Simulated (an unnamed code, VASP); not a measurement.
**Co3As in VASP and in the unnamed code**

The input INCAR:

```
SYSTEM = Co3As
PREC = Accurate
ENCUT = 520
EDIFF = 1E-6
ISMEAR = 0
SIGMA = 0.1
LREAL = .FALSE.
LASPH = .TRUE.
NELM = 150
ALGO = Normal
ISIF = 2
LWAVE = .FALSE.
LCHARG = .FALSE.
ISPIN = 2
MAGMOM = 3 3 3 0
LORBIT = 11
LMAXMIX = 4
GGA = PE
NBANDS = 28
```

File KPOINTS:

```
Automatic mesh
0
G
  6 6 6
  0 0 0
```

The input POSCAR:

```
Co3As
1.0
    0.0000000000      3.0747705887      3.0747705887
    3.0747705887      0.0000000000      3.0747705887
    3.0747705887      3.0747705887      0.0000000000
Co As
3 1
Direct
    0.5000000000      0.5000000000      0.5000000000
    0.2500000000      0.2500000000      0.2500000000
    0.7500000000      0.7500000000      0.7500000000
    0.0000000000      0.0000000000      0.0000000000
```

Input for the unnamed code:

```yaml
crystal:
  lattice:
    - [0.0, 3.0747705887, 3.0747705887]
    - [3.0747705887, 0.0, 3.0747705887]
    - [3.0747705887, 3.0747705887, 0.0]
  atoms:
    - { symbol: Co, position: [0.5, 0.5, 0.5], spin: 3.0 }
    - { symbol: Co, position: [0.25, 0.25, 0.25], spin: 3.0 }
    - { symbol: Co, position: [0.75, 0.75, 0.75], spin: 3.0 }
    - { symbol: As, position: [0.0, 0.0, 0.0] }
basis:
  ecutwfc: 420
kpoints:
  mp_grid: { grid: [6, 6, 6] }
hamiltonian:
  xc: pbe
scf:
  occupations: { method: gaussian, width: 0.1 }
  lower_state_search: "off"
output:
  forces: true
  stress: true
  eigenvalues: true
  populations: true
magnetization:
  spin_polarized: true
```

Alike in both runs: task single point; functional PBE; k mesh 6 × 6 × 6; occupations gaussian, width 0.1 eV; collinear spin.

```csv
,VASP,unnamed code
version,VASP 6.6.1,unnamed code
potentials or method,"VASP PAW PBE potentials, release 64 (Co, As)","scalar-relativistic, plane waves, PAW"
plane-wave cutoff (eV),520,420
valence electrons in the cell,32,66
```

The unnamed code gave:

```
gap on the k mesh at the Fermi level (eV)                     : none
pressure (GPa)                                                : -22.2
net moment per atom (μB)                                      : 1.16
size of the moment on the site where the two differ most (μB) : 1.75
```

Q: Which values does VASP return?

A: gap on the k mesh at the Fermi level (eV): none; pressure (GPa): -22.2; net moment per atom (μB): 1.16; size of the moment on the site where the two differ most (μB): 1.72.

Site moments also hang on the region over which each program counts them. A gap of «none» marks a metal or a gap that the smearing closes. The functional is the same, so the differences come from potentials, cutoffs and numerics. The two sets of potentials don't hold the same shells in valence.

Caveats: so large a pressure means that the cell lies far from this level's equilibrium, or that cutoff or potentials fall short (VASP).

Cost of the runs:

- unnamed code: 25 s of wall time on 1 thread (processor not recorded), started by `dft run input.yaml --threads 1 --pin off --max-ram 2560MiB --backend cpu --events-out ev --progress --plain --runs-dir out`.

Each time is that of a single run on a host shared with other jobs, which can slow it. A run may also have computed things that aren't shown. The unnamed code was a development build.
